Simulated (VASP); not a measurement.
All values below come from LDA (Ceperley-Alder, Perdew-Zunger), VASP's LDA PAW potentials (set 64) (plane waves; VASP).

A VASP calculation is set up with these files.

**INCAR**
```
LMAXMIX = 6   ! l cut-off of mixed one-centre charges
EDIFF = 1E-6
LWAVE = .FALSE.
LREAL = .FALSE.   ! projection in real space or not
LCHARG = .FALSE.
ISMEAR = -1   ! Fermi-Dirac
NELM = 100
LASPH = .TRUE.   ! aspherical one-centre terms
ALGO = Normal
SIGMA = 0.05   ! width (eV)
SYSTEM = Ge2Pt
ENCUT = 300
ISIF = 2
PREC = Accurate
```

File POSCAR:
```
Ge2Pt
1.0
  5.7411200000   0.0000000000   0.0000000000
  0.0000000000   6.2216300000   0.0000000000
  0.0000000000   0.0000000000   2.9887600000
Ge Pt
4 2
direct
  0.8303900000   0.3732000000   0.0000000000
  0.1696100000   0.6268000000   0.0000000000
  0.3303900000   0.1268000000   0.5000000000
  0.6696100000   0.8732000000   0.5000000000
  0.0000000000   0.0000000000   0.0000000000
  0.5000000000   0.5000000000   0.5000000000
```

KPOINTS:
```
K-points
0
Gamma
3 3 6
0 0 0
```

POTCAR, in this order: Ge_d Pt (LDA.64 set). Program: vasp_std.

What VASP printed:

**OUTCAR**
```
 ion  position               nearest neighbor table
   1  0.830  0.373  0.000-   2 2.51   5 2.52   6 2.54   6 2.54
   2  0.170  0.627  0.000-   1 2.51   5 2.52   6 2.54   6 2.54
   3  0.330  0.127  0.500-   4 2.51   6 2.52   5 2.54   5 2.54
   4  0.670  0.873  0.500-   3 2.51   6 2.52   5 2.54   5 2.54
   5  0.000  0.000  0.000-   1 2.52   2 2.52   3 2.54   4 2.54   3 2.54   4 2.54
   6  0.500  0.500  0.500-   3 2.52   4 2.52   1 2.54   2 2.54   1 2.54   2 2.54
  LATTYP: Found a simple orthorhombic cell.
 ALAT       =     2.9887600000
 B/A-ratio  =     1.9209036524
 C/A-ratio  =     2.0816760128
 Subroutine PRICEL returns:
 Original cell was already a primitive cell.
 Subroutine GETGRP returns: Found  8 space group operations
The static configuration has the point symmetry C_2h.
 The point group associated with its full space group is D_2h.
The dynamic configuration has the point symmetry C_2h.
 Subroutine INISYM returns: Found  8 space group operations
 Subroutine IBZKPT returns following result:
 Found     16 irreducible k-points:

 Following reciprocal coordinates:
            Coordinates               Weight
  0.000000  0.000000  0.000000      1.000000
  0.333333  0.000000  0.000000      2.000000
  0.000000  0.333333  0.000000      2.000000
  0.333333  0.333333  0.000000      4.000000
  0.000000  0.000000  0.166667      2.000000
  0.333333  0.000000  0.166667      4.000000
  0.000000  0.333333  0.166667      4.000000
  0.333333  0.333333  0.166667      8.000000
  0.000000  0.000000  0.333333      2.000000
  0.333333  0.000000  0.333333      4.000000
  0.000000  0.333333  0.333333      4.000000
  0.333333  0.333333  0.333333      8.000000
  0.000000  0.000000  0.500000      1.000000
  0.333333  0.000000  0.500000      2.000000
  0.000000  0.333333  0.500000      2.000000
  0.333333  0.333333  0.500000      4.000000
   k-points           NKPTS =     16   k-points in BZ     NKDIM =     16   number of bands    NBANDS=     45
   number of dos      NEDOS =    301   number of ions     NIONS =      6
   total plane-waves  NPLWV =  20736
   dimension x,y,z NGX =    32 NGY =   36 NGZ =   18
   dimension x,y,z NGXF=    64 NGYF=   72 NGZF=   36
   ions per type =               4   2
   PREC   = accura    normal or accurate (medium, high low for compatibility)
   ISTART =      0    job   : 0-new  1-cont  2-samecut
   ICHARG =      2    charge: 1-file 2-atom 10-const
   ISPIN  =      1    spin polarized calculation?
   LNONCOLLINEAR =      F non collinear calculations
   LSORBIT =      F    spin-orbit coupling
   INIWAV =      1    electr: 0-lowe 1-rand  2-diag
   ENCUT  =  300.0 eV  22.05 Ry    4.70 a.u.   8.11  8.79  4.22*2*pi/ulx,y,z
   NELM   =    100;   NELMIN=  2; NELMDL= -5     # of ELM steps
   EDIFF  = 0.1E-05   stopping-criterion for ELM
   LREAL  =      F    real-space projection
   NLSPLINE    = F    spline interpolate recip. space projectors
   LMAXMIX     =    6 max onsite mixed and CHGCAR
   VOSKOWN=      0    Vosko Wilk Nusair interpolation
   EDIFFG = 0.1E-04   stopping-criterion for IOM
   NSW    =      0    number of steps for IOM
   NBLOCK =      1;   KBLOCK =      1    inner block; outer block
   IBRION =     -1    ionic relax: 0-MD 1-quasi-New 2-CG
   NFREE  =      0    steps in history (QN), initial steepest desc. (CG)
   ISIF   =      2    stress and relaxation
   ISYM   =      2    0-nonsym 1-usesym 2-fastsym
   TEIN   =    0.0    initial temperature
   TEBEG  =    0.0;   TEEND  =   0.0 temperature during run
   SMASS  =  -3.00    Nose mass-parameter (am)
   PSTRESS=    0.0 pullay stress
   NELECT =      76.0000    total number of electrons
   EFERMI =   0.00;   METHOD = LEGACY
   ISMEAR =    -1;   SIGMA  =   0.05  broadening in eV -4-tet -1-fermi 0-gaus
   IALGO  =     38    algorithm
   LDIAG  =      T    sub-space diagonalisation (order eigenvalues)
...
```

**OSZICAR**
```
       N       E                     dE             d eps       ncg     rms          rms(c)
DAV:   1     0.696312463318E+03    0.69631E+03   -0.25858E+04  1768   0.322E+03
DAV:   2     0.761528874827E+02   -0.62016E+03   -0.60239E+03  1448   0.778E+02
DAV:   3    -0.333678997111E+02   -0.10952E+03   -0.10653E+03  1590   0.190E+02
DAV:   4    -0.395362215728E+02   -0.61683E+01   -0.60981E+01  1691   0.519E+01
DAV:   5    -0.396700828823E+02   -0.13386E+00   -0.13372E+00  1576   0.780E+00    0.149E+01
DAV:   6    -0.387774876117E+02    0.89260E+00   -0.13413E+01  1769   0.142E+01    0.874E+00
DAV:   7    -0.381852454195E+02    0.59224E+00   -0.21531E+00  1535   0.886E+00    0.394E+00
DAV:   8    -0.381314611375E+02    0.53784E-01   -0.31795E-01  1681   0.304E+00    0.119E+00
DAV:   9    -0.381106512812E+02    0.20810E-01   -0.84955E-02  1659   0.191E+00    0.330E-01
DAV:  10    -0.381104762121E+02    0.17507E-03   -0.56940E-03  1726   0.568E-01    0.984E-02
DAV:  11    -0.381103975587E+02    0.78653E-04   -0.76366E-04  1675   0.157E-01    0.294E-02
DAV:  12    -0.381103902936E+02    0.72651E-05   -0.88170E-05  1780   0.894E-02    0.108E-02
DAV:  13    -0.381103899593E+02    0.33432E-06   -0.56376E-06  1418   0.155E-02
   1 F= -.38110390E+02 E0= -.38105097E+02  d E =-.105857E-01
```

**OUTCAR**
```
------------------------ aborting loop because EDIFF is reached ----------------------------------------
  FORCE on cell =-STRESS in cart. coord.  units (eV):
  Direction    XX          YY          ZZ          XY          YZ          ZX
  --------------------------------------------------------------------------------------
  Total       -3.7813280     -3.8619065     -3.7683311      0.0000000      0.0000000      0.0000000
  in kB      -56.7496371    -57.9589476    -56.5545812      0.0000000      0.0000000      0.0000000
  external PRESSURE =     -57.0877220 kB  Pullay stress =       0.0000000 kB
  volume of cell :      106.76
      direct lattice vectors                 reciprocal lattice vectors
     5.741120000  0.000000000  0.000000000     0.174182041  0.000000000  0.000000000
     0.000000000  6.221630000  0.000000000     0.000000000  0.160729584  0.000000000
     0.000000000  0.000000000  2.988760000     0.000000000  0.000000000  0.334586919
  FREE ENERGIE OF THE ION-ELECTRON SYSTEM (eV)
  ---------------------------------------------------
  free  energy   TOTEN  =       -38.1103899593 eV

  energy  without entropy=      -38.0998042926  energy(sigma->0) =      -38.10509713
```
(Selected blocks of OUTCAR.)

At this cut-off the stress carries a Pulay error, which pulls relaxed volumes low.

The structure comes from a computed database's Ge2Pt entry (Pnnm); how it stands against other phases isn't given here. The cell was not relaxed at this level. The k-mesh is coarse (spacing up to 0.36 per Å, 2π included), so the numbers may not be converged in it.
